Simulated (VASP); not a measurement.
Here is a VASP 6.6.1 calculation.

The input INCAR:

```
  ALGO = Normal
  DIPOL = 0.5 0.5 0.500
  EDIFF = 1E-6
  ENCUT = 520
  GGA = PE
  IDIPOL = 3
  ISIF = 2
  ISMEAR = 0
  IVDW = 12
  LASPH = T
  LCHARG = F
  LDIPOL = T
  LREAL = F
  LWAVE = F
  NBANDS = 24
  NELM = 100
  PREC = Accurate
  SIGMA = 0.1
```

KPOINTS

```
k-points
0
Gamma
  6 6 1
```

POSCAR

```
CuP
1.0
    4.0449990000      0.0000000000      0.0000000000
   -2.0224990000      3.5030720000      0.0000000000
    0.0000000000      0.0000000000     18.0000000000
Cu P
2 2
Direct
    0.0000000000      0.0000000000      0.3917381100
    0.3333333300      0.6666666700      0.6035416700
    0.6666666700      0.3333333300      0.3964583300
    0.6666666700      0.3333333300      0.6082618900
```

Potentials or basis: VASP PAW PBE potentials, release 64 (Cu, P).

Command:

```console
$ cat potpaw_PBE.64/Cu/POTCAR potpaw_PBE.64/P/POTCAR > POTCAR
$ mpirun -np 1 vasp_std > vasp.out
```

Estimate the dispersion energy per atom.

-0.183 eV.

Estimate the band gap on the k mesh.

none (metal or under the smearing width).

Estimate the largest force.

0.786 eV/Å.

Forces in eV/Å, atoms in the order of the input:
```
Cu   0.000  0.000  0.255
Cu   0.000  0.000 -0.018
P    0.000  0.000  0.550
P    0.000  0.000 -0.786
```

Time and hardware: the PBE+D3(BJ) single point behind this (4 atoms in its input) took 82 s (wall time) on one MPI rank of Intel Xeon Platinum 8375C (Ice Lake). The host was shared with other jobs.
